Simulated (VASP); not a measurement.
```xyz
4
Lattice="4.0877 0.0000 0.0506 0.0000 4.0873 0.0000 -0.0448 0.0000 5.7659" Properties=species:S:1:pos:R:3 pbc="T T T"
Ag     3.0584     3.0655     4.3546
Ag     0.9845     1.0218     1.4618
Br     1.0107     1.0218     4.3400
Br     3.0321     3.0655     1.4764
```

Level of theory: r2SCAN meta-GGA, VASP's PBE PAW potentials (set 64) (plane waves; VASP). Settings: 400 eV cut-off, 6×6×5 Γ-centred mesh, tetrahedra with Blöchl corrections, potentials Ag Br.

The cores are frozen, which limits the accuracy of field gradients.

Task: Give the principal components of the electric field gradient (V/Å²) and the asymmetry η at each nucleus.

Result: 
```tsv
atom	Vxx	Vyy	Vzz	η
Ag1	0.8	0.7	-1.4	0.05
Ag2	0.8	0.7	-1.4	0.05
Br3	-2.1	-1.3	3.3	0.24
Br4	-2.1	-1.3	3.3	0.24
```

The structure comes from a computed database's AgBr entry (P2_1/m); how it stands against other phases isn't given here. It was relaxed first.
